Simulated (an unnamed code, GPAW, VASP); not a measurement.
Code comparison for ScV2Ga4 (P1, 7 atoms in the cell)

Self-consistent single point, at a second geometry (atoms moved at random). First geometry:

```yaml
crystal:
  lattice:
    - [-3.22716, 3.22716, 2.57442]
    - [3.22716, -3.22716, 2.57442]
    - [3.22716, 3.22716, -2.57442]
  atoms:
    - { symbol: Sc, position: [0.00000, 0.00000, 0.00000] }
    - { symbol: V, position: [0.75000, 0.25000, 0.50000] }
    - { symbol: V, position: [0.25000, 0.75000, 0.50000] }
    - { symbol: Ga, position: [0.30087, 0.30087, 0.60174] }
    - { symbol: Ga, position: [0.69913, 0.69913, 0.39826] }
    - { symbol: Ga, position: [0.30087, 0.69913, 0.00000] }
    - { symbol: Ga, position: [0.69913, 0.30087, 0.00000] }
```

Second geometry:
```
Sc(VGa2)2
1.0
   -3.22716     3.22716     2.57442
    3.22716    -3.22716     2.57442
    3.22716     3.22716    -2.57442
Sc V Ga
1 2 4
Direct
  0.00825   0.99753   0.00827
  0.74295   0.25035   0.49341
  0.24633   0.74545   0.49692
  0.29902   0.29670   0.59447
  0.69566   0.70599   0.39467
  0.30053   0.70392   0.00491
  0.70727   0.30006   0.00735
```

Shared settings, as the unnamed code writes them: kpoints.mp_grid.grid = 5 5 5; scf.occupations.method = gaussian; scf.occupations.width = 0.05 eV. Potentials and cutoffs stand in the table.

| code | model | ΔF from the first geometry (meV/atom) | pressure (GPa) | largest force (eV/Å) | cutoff |
|---|---|---|---|---|---|
| GPAW | LDA (Perdew-Wang 92), GPAW PAW datasets LDA (gpaw-data 1.0.1) | 8.2 | -5.08 | 0.542 | 800 eV |
| unnamed code | LDA (PW92), PAW files made with PBE | 9.0 | -6.19 | 0.537 | default |
| VASP | LDA (PZ), VASP's LDA PAW potentials (set 64) | 9.1 | -6.14 | 0.546 | 300 eV |

Size of the force on each atom (eV/Å): Sizes of forces hide their directions.

```tsv
code	Sc1	V2	V3	Ga4	Ga5	Ga6	Ga7
GPAW	0.536	0.515	0.321	0.408	0.542	0.535	0.466
unnamed code	0.537	0.517	0.321	0.459	0.477	0.536	0.475
VASP	0.544	0.523	0.325	0.470	0.481	0.546	0.484
```

On the unnamed code's run: spin polarisation is off.

The spread over the programs that give each value: ΔF from the first geometry within 0.9 meV/atom; pressure within 1.11 GPa; largest force within 0.009 eV/Å.

The unnamed code's pressure is given at a fixed set of plane waves, as the other plane-wave codes print theirs; with its correction for the finite basis it is -6.14 GPa. The same LDA comes in different parametrisations, which differ slightly. In the pressure, GPAW (by 1.06) lies more than 1 GPa from the median of the plane-wave programs. In the force vectors, GPAW (by 0.083) lies more than 0.08 eV/Å from the median of the plane-wave programs. GPAW's run keeps the Ga 3d electrons frozen in the core (49 valence electrons in the cell), while VASP's treats them as valence (89), so the two don't differ by code alone.

VASP's run is marked for a possible Pulay error in its stress at this cutoff; no cutoff test was made.

The starting cell comes from a database of computed structures (which also holds hypothetical and non-ambient phases and stackings), without a prior relaxation at this level. For this run, on top of that: atoms moved at random.

Left out of this page: SIESTA (not drawn, or without a comparable value).

Keys are those of the unnamed code.
